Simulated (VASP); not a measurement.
OSZICAR of a VASP run on FeO (rock salt, AFM-II order):

**OSZICAR**
```
       N       E                     dE             d eps       ncg     rms          rms(c)
DAV:   1     0.255566655797E+03    0.25557E+03   -0.13981E+04  4712   0.187E+03
DAV:   2     0.822347616111E+01   -0.24734E+03   -0.23960E+03  4714   0.402E+02
DAV:   3    -0.327370066711E+02   -0.40960E+02   -0.39113E+02  7038   0.168E+02
DAV:   4    -0.347590505286E+02   -0.20220E+01   -0.19134E+01  6394   0.354E+01
DAV:   5    -0.348232578433E+02   -0.64207E-01   -0.61233E-01  6680   0.533E+00    0.210E+01
DAV:   6    -0.308288379945E+02    0.39944E+01   -0.68839E+01  7390   0.109E+02    0.252E+01
DAV:   7    -0.292856381142E+02    0.15432E+01   -0.10371E+01  7764   0.735E+01    0.121E+01
DAV:   8    -0.293849268777E+02   -0.99289E-01   -0.14736E+00  5148   0.101E+01    0.757E+00
DAV:   9    -0.293365341680E+02    0.48393E-01   -0.16031E-01  8008   0.784E+00    0.135E+00
DAV:  10    -0.293458507706E+02   -0.93166E-02   -0.45117E-02  6336   0.433E+00    0.344E-01
DAV:  11    -0.293451937469E+02    0.65702E-03   -0.11446E-02  7184   0.158E+00    0.825E-02
DAV:  12    -0.293452975303E+02   -0.10378E-03   -0.68466E-04  5478   0.269E-01    0.483E-02
DAV:  13    -0.293453087695E+02   -0.11239E-04   -0.82420E-05  5774   0.110E-01    0.285E-02
DAV:  14    -0.293453088399E+02   -0.70398E-07   -0.12664E-05  7032   0.674E-02    0.136E-02
DAV:  15    -0.293453092874E+02   -0.44744E-06   -0.50665E-06  3964   0.244E-02
   1 F= -.29345309E+02 E0= -.29343020E+02  d E =-.457848E-02  mag=    -0.0000
```

Problem. Which electronic solver shows in the log?

Solution. It is blocked Davidson (ALGO = Normal, or the opening steps of other solvers). The INCAR had ALGO = Normal.

Problem. How was spin treated?

Solution. Collinear spin (ISPIN = 2): the summary line carries one mag value, 0.00 μB in the cell.

Problem. Can the final energy be trusted as converged?

Solution. The calculation finished and met its thresholds. It stopped with EDIFF = 1E-6, NELM = 100 (PBE GGA, plane waves, VASP's PBE PAW potentials (set 64)).

The compound is FeO in the rock salt, AFM-II order structure. The cell was not relaxed at this level. The run is one of a series of settings (NUPDOWN = 2 against the base run), some of them coarse on purpose. NUPDOWN = 2 asked for a total moment of 2 μB, yet the log reports 0.00 μB. Meeting the thresholds doesn't settle this mismatch, so the energy shouldn't be taken as that of either spin state without a further check.
